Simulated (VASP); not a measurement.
# Na4HgP2 (P1) in VASP: single point with PBE

Aim: the single point of Na4HgP2 with PBE.

Program: VASP 6.6.1. These are calculated values, not measurements. Logs are shortened: lines on timing, memory, paths and dates and some standing lists are left out, and cuts for length are marked.

## Step 1: The cell of the first run

The typed cell holds 7 atoms: a = 5.170 Å, b = 5.259 Å, c = 9.261 Å, α = 109.77°, β = 86.16°, γ = 121.04°.

## Step 2: Single point, PBE

The input, INCAR:

```
ALGO     = Normal         # electronic algorithm
EDIFF    = 1E-6           # SCF threshold, eV
ENCUT    = 400            # plane-wave cutoff, eV
GGA      = PE             # functional
GGA_COMPAT= F            
ISIF     = 2              # what is computed and relaxed
ISMEAR   = -1             # smearing method
LASPH    = T              # aspherical terms in the spheres
LCHARG   = F              # write CHGCAR
LREAL    = F              # projectors in reciprocal space
LWAVE    = F              # write WAVECAR
NBANDS   = 34             # bands
NELM     = 120            # most SCF steps
PREC     = Accurate       # precision mode
SIGMA    = 0.05           # smearing width, eV
```

The input, KPOINTS:

```
k-points
0
Gamma
  3 4 2
```

The input, POSCAR:

```
Na4HgP2
1.0
    5.1674840000     -0.0717160000      0.1584150000
   -2.6458500000      4.5423130000     -0.1540280000
    0.3097220000     -3.1506330000      8.7026580000
Na Hg P
4 1 2
Direct
    0.2377512339      0.4495717761      0.6279237079
    0.7881006687      0.6107986598      0.3908764573
    0.4219677332      0.8148698903      0.2007445037
    0.6273607836      0.2166368181      0.7789169444
    0.0424790071      0.0383834342      0.0201252091
    0.0970879543      0.1978483449      0.2866234657
    0.8850757038      0.8525066757      0.7200788116
```

Potentials or basis: VASP PAW PBE potentials, release 64 (Na_pv, Hg, P).

The run is started by

```sh
> cat potpaw_PBE.64/Na_pv/POTCAR potpaw_PBE.64/Hg/POTCAR potpaw_PBE.64/P/POTCAR > POTCAR
> mpirun -np 1 vasp_std > vasp.out
```

OUTCAR:

```text
EDIFF = 1E-6
   ENCUT = 400
   GGA = PE
   ISIF = 2
   ISMEAR = -1
   LASPH = T
   LREAL = F
   NELM = 120
   PREC = Accurate

 ion  position               nearest neighbor table
   1  0.238  0.450  0.628-   7 2.87
   2  0.788  0.611  0.391-   7 2.84
   3  0.422  0.815  0.201-   5 3.30
   4  0.627  0.217  0.779-   7 2.75
   5  0.042  0.038  0.020-   6 2.31   7 2.64   3 3.30
   6  0.097  0.198  0.287-   5 2.31
   7  0.885  0.853  0.720-   5 2.64   4 2.75   2 2.84   1 2.87

  LATTYP: Found a triclinic cell.
 ALAT       =     5.2589784405
 B/A-ratio  =     0.9759933173
 C/A-ratio  =     1.7057863264
 COS(alpha) =     0.0079984896
 COS(beta)  =     0.2371036102
 COS(gamma) =     0.5051071707

  Lattice vectors:

 A1 = (   2.6458500000,  -4.5423130000,   0.1540280000)
 A2 = (  -2.5216340000,  -4.4705970000,  -0.0043870000)
 A3 = (   2.3361280000,  -1.3916800000,  -8.5486300000)

Analysis of symmetry for initial positions (statically):
=====================================================================
 Subroutine PRICEL returns:
 Original cell was already a primitive cell.

 Routine SETGRP: Setting up the symmetry group for a
 triclinic supercell.

 Subroutine GETGRP returns: Found  1 space group operations
 (whereof  1 operations were pure point group operations)
 out of a pool of  2 trial point group operations.

The static configuration has the point symmetry C_1 .

Analysis of symmetry for dynamics (positions and initial velocities):
=====================================================================
 Subroutine PRICEL returns:
 Original cell was already a primitive cell.

 Routine SETGRP: Setting up the symmetry group for a
 triclinic supercell.

 Subroutine GETGRP returns: Found  1 space group operations
 (whereof  1 operations were pure point group operations)
 out of a pool of  2 trial point group operations.

The dynamic configuration has the point symmetry C_1 .

 Subroutine INISYM returns: Found  1 space group operations
 (whereof  1 operations are pure point group operations),
 and found     1 'primitive' translations

----------------------------------------------------------------------------------------

                                     Primitive cell

  volume of cell :     201.2137

  direct lattice vectors                    reciprocal lattice vectors
     5.167484000 -0.071716000  0.158415000     0.194046939  0.114198074  0.034437250
    -2.645850000  4.542313000 -0.154028000     0.000621291  0.223254042  0.080802799
     0.309722000 -3.150633000  8.702658000    -0.003521252  0.001872610  0.115710685

  length of vectors
     5.170409015  5.258978440  9.260597836     0.227774754  0.237427558  0.115779396

  position of ions in fractional coordinates (direct lattice)
     0.237751234  0.449571776  0.627923708
     0.788100669  0.610798660  0.390876457
     0.421967733  0.814869890  0.200744504
     0.627360784  0.216636818  0.778916944
     0.042479007  0.038383434  0.020125209
     0.097087954  0.197848345  0.286623466
     0.885075704  0.852506676  0.720078812

  ion indices of the primitive-cell ions
   primitive index   ion index
                 1           1
                 2           2
                 3           3
                 4           4
                 5           5
                 6           6
                 7           7

----------------------------------------------------------------------------------------

 KPOINTS: k-points

Automatic generation of k-mesh.
 Grid dimensions read from file:
 generate k-points for:    3    4    2

 Generating k-lattice:

  Cartesian coordinates                     Fractional coordinates (reciprocal lattice)
     0.064682313  0.038066025  0.011479083     0.333333333  0.000000000  0.000000000
     0.000155323  0.055813510  0.020200700    -0.000000000  0.250000000  0.000000000
    -0.001760626  0.000936305  0.057855342     0.000000000 -0.000000000  0.500000000

  Length of vectors
     0.075924918  0.059356890  0.057889698

  Shift w.r.t. Gamma in fractional coordinates (k-lattice)
     0.000000000  0.000000000  0.000000000

 Subroutine IBZKPT returns following result:
 ===========================================

 Found     14 irreducible k-points:

 Following reciprocal coordinates:
            Coordinates               Weight
  0.000000  0.000000  0.000000      1.000000
  0.333333  0.000000 -0.000000      2.000000
 -0.000000  0.250000 -0.000000      2.000000
  0.333333  0.250000 -0.000000      2.000000
 -0.333333  0.250000  0.000000      2.000000
 -0.000000  0.500000 -0.000000      1.000000
  0.333333  0.500000 -0.000000      2.000000
  0.000000  0.000000  0.500000      1.000000
  0.333333  0.000000  0.500000      2.000000
 -0.000000  0.250000  0.500000      2.000000
  0.333333  0.250000  0.500000      2.000000
 -0.333333  0.250000  0.500000      2.000000
  0.000000  0.500000  0.500000      1.000000
  0.333333  0.500000  0.500000      2.000000
   k-points           NKPTS =     14   k-points in BZ     NKDIM =     14   number of bands    NBANDS=     34
   number of dos      NEDOS =    301   number of ions     NIONS =      7
   total plane-waves  NPLWV =  77760
   dimension x,y,z NGX =    36 NGY =   36 NGZ =   60
   dimension x,y,z NGXF=    72 NGYF=   72 NGZF=  120
   ions per type =               4   1   2
   NGX,Y,Z   is equivalent  to a cutoff of  11.58, 11.38, 10.77 a.u.
   NGXF,Y,Z  is equivalent  to a cutoff of  23.15, 22.76, 21.54 a.u.
 SYSTEM =  unknown system
   PREC   = accura    normal or accurate (medium, high low for compatibility)
   ISTART =      0    job   : 0-new  1-cont  2-samecut
   ICHARG =      2    charge: 1-file 2-atom 10-const
   ISPIN  =      1    spin polarized calculation?
   LNONCOLLINEAR =      F non collinear calculations
   LSORBIT =      F    spin-orbit coupling
   LASPH  =      T    aspherical Exc in radial PAW
   ENCUT  =  400.0 eV  29.40 Ry    5.42 a.u.   8.43  8.58 15.10*2*pi/ulx,y,z
   NELM   =    120;   NELMIN=  2; NELMDL= -5     # of ELM steps
   EDIFF  = 0.1E-05   stopping-criterion for ELM
   LREAL  =      F    real-space projection
   EDIFFG = 0.1E-04   stopping-criterion for IOM
   NSW    =      0    number of steps for IOM
   IBRION =     -1    ionic relax: 0-MD 1-quasi-New 2-CG
   NFREE  =      0    steps in history (QN), initial steepest desc. (CG)
   ISIF   =      2    stress and relaxation
   ISYM   =      2    0-nonsym 1-usesym 2-fastsym
   POTIM  = 0.5000    time-step for ionic-motion
   TEBEG  =    0.0;   TEEND  =   0.0 temperature during run
   PSTRESS=    0.0 pullay stress
   NELECT =      50.0000    total number of electrons
   NUPDOWN=      -1.0000    fix difference up-down
   EMIN   =  10.00;   EMAX   =-10.00  energy-range for DOS
   EFERMI =   0.00;   METHOD = LEGACY
   ISMEAR =    -1;   SIGMA  =   0.05  broadening in eV -4-tet -1-fermi 0-gaus
   EFERMI_NEDOS =   21; number of points for ismear=-14 and -15
   IALGO  =     38    algorithm
   IMIX   =      4    mixing-type and parameters
     AMIX     =   0.40;   BMIX     =  1.00
     AMIX_MAG =   1.60;   BMIX_MAG =  1.00
  volume/ion in A,a.u.               =      28.74       193.98
  Fermi-wavevector in a.u.,A,eV,Ry     =   1.029230  1.944962 14.412837  1.059314
  Thomas-Fermi vector in A             =   2.163267
   LORBIT       =      0    0 simple, 1 ext, 2 COOP (PROOUT), +10 PAW based schemes
   GGA     = PE    functional components
   LHFCALC =     F    Hartree Fock is set to
   AEXX    =    0.0000 exact exchange contribution
   IVDW    =     0    specifies the selected vdW correction
   LEPSILON=     F    determine dielectric tensor
   LRPA    =     F    only Hartree local field effects (RPA)
 non-spin polarized calculation
  energy-cutoff  :      400.00
  volume of cell :      201.21
 maximum number of plane-waves:      3687
 NGX is ok and might be reduce to    36
   NGX = 17   NGY = 17   NGZ = 31

 number of electron      50.0000006 magnetization

 Free energy of the ion-electron system (eV)
  ---------------------------------------------------
  ext. energy  EPLUGINS =         0.00000000
  ---------------------------------------------------
  free energy    TOTEN  =       -18.30119421 eV

  energy without entropy =      -18.30110756  energy(sigma->0) =      -18.30115089

 E-fermi :   1.2241     XC(G=0):  -7.5382

 val. band max:        0.8686118993   @ k =   0.0000   0.0000   0.5000
 cond. band min:       1.5586084830   @ k =   0.0000   0.0000   0.0000
 fundamental gap:      0.6899965837
 Fermi energy:         1.2241424078

 k-point     1 :       0.0000    0.0000    0.0000
  band No.  band energies     occupation
      1     -23.2806      2.00000
      2     -23.2239      2.00000
      3     -23.2137      2.00000
      4     -22.9873      2.00000
      5     -22.9430      2.00000
      6     -22.9279      2.00000
[... 26 lines left out ...]
     33       5.9251      0.00000
     34       6.0722      0.00000

 k-point     2 :       0.3333    0.0000   -0.0000
  band No.  band energies     occupation
      1     -23.2806      2.00000
      2     -23.2243      2.00000
      3     -23.2145      2.00000
      4     -22.9885      2.00000
      5     -22.9440      2.00000
      6     -22.9279      2.00000
[... 26 lines left out ...]
     33       6.4805      0.00000
     34       6.7262      0.00000

 k-point     3 :      -0.0000    0.2500   -0.0000
  band No.  band energies     occupation
      1     -23.2806      2.00000
      2     -23.2244      2.00000
      3     -23.2139      2.00000
      4     -22.9880      2.00000
      5     -22.9436      2.00000
      6     -22.9277      2.00000
[... 26 lines left out ...]
     33       6.5542      0.00000
     34       6.5978      0.00000

 k-point     4 :       0.3333    0.2500   -0.0000
  band No.  band energies     occupation
      1     -23.2807      2.00000
      2     -23.2247      2.00000
      3     -23.2147      2.00000
      4     -22.9889      2.00000
      5     -22.9447      2.00000
      6     -22.9280      2.00000
[... 26 lines left out ...]
     33       6.6377      0.00000
     34       6.9395      0.00000

 k-point     5 :      -0.3333    0.2500    0.0000
  band No.  band energies     occupation
      1     -23.2806      2.00000
      2     -23.2242      2.00000
      3     -23.2143      2.00000
      4     -22.9878      2.00000
      5     -22.9440      2.00000
      6     -22.9280      2.00000
[... 251 lines left out ...]
 k-point    12 :      -0.3333    0.2500    0.5000
  band No.  band energies     occupation
      1     -23.2807      2.00000
      2     -23.2242      2.00000
      3     -23.2144      2.00000
      4     -22.9879      2.00000
      5     -22.9440      2.00000
      6     -22.9281      2.00000
[... 26 lines left out ...]
     33       6.3223      0.00000
     34       6.6800      0.00000

 k-point    13 :       0.0000    0.5000    0.5000
  band No.  band energies     occupation
      1     -23.2807      2.00000
      2     -23.2249      2.00000
      3     -23.2142      2.00000
      4     -22.9887      2.00000
      5     -22.9442      2.00000
      6     -22.9282      2.00000
[... 26 lines left out ...]
     33       6.8056      0.00000
     34       7.0111      0.00000

 k-point    14 :       0.3333    0.5000    0.5000
  band No.  band energies     occupation
      1     -23.2807      2.00000
      2     -23.2245      2.00000
      3     -23.2145      2.00000
      4     -22.9882      2.00000
      5     -22.9447      2.00000
      6     -22.9279      2.00000
[... 26 lines left out ...]
     33       6.3232      0.00000
     34       6.9664      0.00000

------------------------ aborting loop because EDIFF is reached ----------------------------------------

  FORCE on cell =-STRESS in cart. coord.  units (eV):
  Direction    XX          YY          ZZ          XY          YZ          ZX
  --------------------------------------------------------------------------------------
  -------------------------------------------------------------------------------------
  Total       -1.4477882     -1.8297218     -1.1764437      0.4766526      0.3792595     -1.1077976
  in kB      -11.5281061    -14.5692770     -9.3675088      3.7953771      3.0198778     -8.8209097
  external PRESSURE =     -11.8216306 kB  Pullay stress =       0.0000000 kB

 VOLUME and BASIS-vectors are now :
 -----------------------------------------------------------------------------
  energy-cutoff  :      400.00
  volume of cell :      201.21
      direct lattice vectors                 reciprocal lattice vectors
     5.167484000 -0.071716000  0.158415000     0.194046939  0.114198074  0.034437250
    -2.645850000  4.542313000 -0.154028000     0.000621291  0.223254042  0.080802799
     0.309722000 -3.150633000  8.702658000    -0.003521252  0.001872610  0.115710685

 POSITION                                       TOTAL-FORCE (eV/Angst)
 -----------------------------------------------------------------------------------
      0.23356      0.04669      5.43302        -0.152936     -0.089462      0.025310
      2.57748      1.48641      3.43243         0.135128      0.006240     -0.116316
      0.08666      3.03866      1.68834        -0.095778     -0.013443      0.125582
      2.90994     -1.51504      6.84466        -0.470641      0.196676      0.085864
      0.12419      0.10790      0.17596        -0.349681      0.067697     -2.212687
      0.06700     -0.01132      2.47929         0.132459     -0.000127      1.006142
      2.54103      1.54017      6.27550         0.801448     -0.167582      1.086104
 -----------------------------------------------------------------------------------
    total drift:                                0.000293     -0.001370      0.001234

  FREE ENERGIE OF THE ION-ELECTRON SYSTEM (eV)
  ---------------------------------------------------
  free  energy   TOTEN  =       -18.3011942139 eV

  energy  without entropy=      -18.3011075587  energy(sigma->0) =      -18.30115089
```

It took 1.9 min on 1 thread of Intel Xeon 8481C, shared host; peak memory 0.28 GiB.

Results:

```
Free energy            : -18.3012 eV
Pressure               : -1.2 GPa
Largest force          : 2.241 eV/Å
Band gap on the k mesh : 0.69 eV (least direct gap 0.81 eV)
```

Forces on the atoms (eV/Å):
```
Na  -0.153 -0.089  0.025
Na   0.135  0.006 -0.116
Na  -0.096 -0.013  0.126
Na  -0.471  0.197  0.086
Hg  -0.350  0.068 -2.213
P    0.132  0.000  1.006
P    0.801 -0.168  1.086
```

Levels at points of the mesh, in eV from the valence-band top:
| k point | band 22 | band 23 | band 24 | band 25 | band 26 | band 27 | band 28 | band 29 |
| --- | --- | --- | --- | --- | --- | --- | --- | --- |
| (0.00, 0.00, 0.00) | -0.62 | -0.60 | -0.22 | -0.12 | 0.69 | 2.48 | 3.13 | 4.05 |
| (0.00, 0.50, 0.00) | -1.47 | -1.39 | -1.01 | -0.18 | 1.50 | 2.24 | 2.88 | 3.16 |
| (0.00, 0.00, 0.50) | -0.72 | -0.68 | -0.08 | 0.00 | 1.82 | 2.15 | 2.87 | 3.91 |
| (0.00, 0.50, 0.50) | -1.28 | -1.19 | -0.82 | -0.45 | 1.24 | 2.05 | 2.94 | 3.46 |

Caveat: the k points lie up to 0.42 Å⁻¹ apart; spin-orbit coupling is left out, which moves the levels of the heavy elements; forces of over 1 eV/Å act on the atoms, so gaps and moduli don't describe the material at rest. A k mesh can miss the band edges.
